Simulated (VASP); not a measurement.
Computed with PW91 GGA, VASP's PBE PAW potentials (set 64) (plane waves; VASP).

VASP ran on this input.

### POSCAR
```
Mg
5.1069120
  0.3146139007  -0.5449273500   0.0000000000
  0.3146139007   0.5449273500   0.0000000000
  0.0000000000   0.0000000000   0.9999999511
Mg
2
direct
  0.3333330000   0.6666670000   0.2500000000
  0.6666670000   0.3333330000   0.7500000000
```

File KPOINTS:
```
k-points along high-symmetry lines
10
Line-mode
Reciprocal
  0.000000   0.000000   0.000000 ! GAMMA
 -0.000000   0.500000   0.000000 ! M

 -0.000000   0.500000   0.000000 ! M
 -0.333333   0.666667   0.000000 ! K

 -0.333333   0.666667   0.000000 ! K
  0.000000   0.000000   0.000000 ! GAMMA

  0.000000   0.000000   0.000000 ! GAMMA
  0.000000   0.000000   0.500000 ! A

  0.000000   0.000000   0.500000 ! A
 -0.000000   0.500000   0.500000 ! L

 -0.000000   0.500000   0.500000 ! L
 -0.333333   0.666667   0.500000 ! H

 -0.333333   0.666667   0.500000 ! H
  0.000000   0.000000   0.500000 ! A

 -0.000000   0.500000   0.500000 ! L
 -0.000000   0.500000   0.000000 ! M

 -0.333333   0.666667   0.500000 ! H
 -0.333333   0.666667   0.000000 ! K
```

**INCAR**
```
# general
SYSTEM = Mg
PREC   = Accurate
ENCUT  = 520   # plane-wave cut-off (eV)
LREAL  = .FALSE.
LASPH  = .TRUE.   # aspherical one-centre terms
ICHARG = 11   # fixed density

# electronic loop
EDIFF  = 1E-7
NELM   = 100
ALGO   = Normal

# smearing
ISMEAR = 0
SIGMA  = 0.05   # width (eV)

# functional
GGA    = 91   # PW91

# output
LWAVE  = .FALSE.
LCHARG = .FALSE.
LORBIT = 11   # lm-projected
```

POTCAR, in this order: Mg (PBE.64 set). Program: vasp_std. Read from the step before: CHGCAR.

Output

### OSZICAR
```
       N       E                     dE             d eps       ncg     rms          rms(c)
DAV:   1     0.669980733472E+00    0.66998E+00   -0.12125E+03  1080   0.450E+02
DAV:   2    -0.227829918109E+01   -0.29483E+01   -0.26324E+01  1434   0.276E+01
DAV:   3    -0.230859011971E+01   -0.30291E-01   -0.28520E-01  1632   0.324E+00
DAV:   4    -0.230863836949E+01   -0.48250E-04   -0.48245E-04  1482   0.110E-01
DAV:   5    -0.230863861695E+01   -0.24746E-06   -0.24742E-06  1530   0.640E-03
DAV:   6    -0.230863861900E+01   -0.20467E-08   -0.20581E-08  1542   0.508E-04
   1 F= -.23086386E+01 E0= -.23075875E+01  d E =-.210223E-02
```

File OUTCAR:
```
 val. band max:        2.2493815956   @ k =  -0.0741   0.5370   0.5000

 cond. band min:       2.2887964210   @ k =  -0.1111   0.2222   0.0000



 k-point     1 :       0.0000    0.0000    0.0000
  band No.  band energies     occupation
      1      -4.3029      2.00000
      2       1.0728      2.00000
      3       1.6016      2.00000
      4      13.3840      0.00000
      5      13.4078      0.00000
      6      13.4393      0.00000

 k-point     2 :       0.0000    0.0556    0.0000
  band No.  band energies     occupation
      1      -4.2428      2.00000
      2       1.1275      2.00000
      3       1.6599      2.00000
      4      11.9688      0.00000
      5      12.5534      0.00000
      6      13.3735      0.00000

 k-point     3 :       0.0000    0.1111    0.0000
  band No.  band energies     occupation
      1      -4.0628      2.00000
      2       1.2918      2.00000
      3       1.8336      2.00000
      4      10.2817      0.00000
      5      11.7950      0.00000
      6      12.6453      0.00000

 k-point     4 :       0.0000    0.1667    0.0000
  band No.  band energies     occupation
      1      -3.7634      2.00000
      2       1.5658      2.00000
      3       2.1195      1.99993
      4       8.6312      0.00000
      5      11.1379      0.00000
      6      11.8453      0.00000

 k-point     5 :       0.0000    0.2222    0.0000
  band No.  band energies     occupation
      1      -3.3460      2.00000
      2       1.9495      2.00000
      3       2.5090      0.00000
      4       7.0674      0.00000
      5      10.5827      0.00000
      6      11.0277      0.00000

 k-point     6 :       0.0000    0.2778    0.0000
  band No.  band energies     occupation
      1      -2.8119      2.00000
      2       2.4433      0.00000
      3       2.9740      0.00000
      4       5.6286      0.00000
      5      10.1292      0.00000
      6      10.1627      0.00000

...
```

The density is held fixed in this step, so its total energy and stress have no physical meaning. Mg is a metal: the "val. band max" and "cond. band min" lines give only the highest filled and lowest empty levels among the k-points of this path, not a band gap. The occupations too come from filling the path's points rather than a regular mesh, so they don't give the true Fermi level.

The crystal is Mg in the hcp structure. It was relaxed first, and its c/a ratio came out at 1.589, below the measured one. Well-converged GGA relaxations come close to the measured ratio, so this cell shape is probably a numerical artefact of the relaxation (a k-mesh too coarse for a metal, say) rather than a miss of PW91, and the bands belong to this slightly flattened cell.
